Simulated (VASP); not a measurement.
The cell holds one HfC (rock salt) (100) slab, with vacuum along c, ions free to move until forces fall under 0.03 eV/Å, no reconstruction beyond this cell, dipole correction on.

Data:

```
HfC
1.0
    3.25683     0.00000     0.00000
    0.00000     3.25683     0.00000
    0.00000     0.00000    24.10129
Hf C
4 4
Direct
  0.00000   0.50000   0.36028
  0.50000   0.00000   0.45305
  0.00000   0.50000   0.54695
  0.50000   0.00000   0.63972
  0.00000   0.50000   0.45196
  0.50000   0.00000   0.35627
  0.00000   0.50000   0.64373
  0.50000   0.00000   0.54804
```

The numbers are results of PBEsol GGA, VASP's PBE PAW potentials (set 64) (plane waves; VASP), not measurements. Numerical set-up: 450 eV cut-off, 9×9×1 Γ-centred mesh, first-order Methfessel-Paxton smearing of 0.10 eV, potentials Hf_pv C.

Unless said otherwise, spin-orbit coupling is left out, though it shifts the bands of the heavy elements here.

```json
{
  "surface_energy": "124 meV/Å²",
  "work_function": "4.13 eV",
  "band gap (on the k-mesh)": "none (metal, semimetal or under 0.01 eV)"
}
```

The cell is a thin slab with vacuum, built from HfC (rock salt): (100) face.
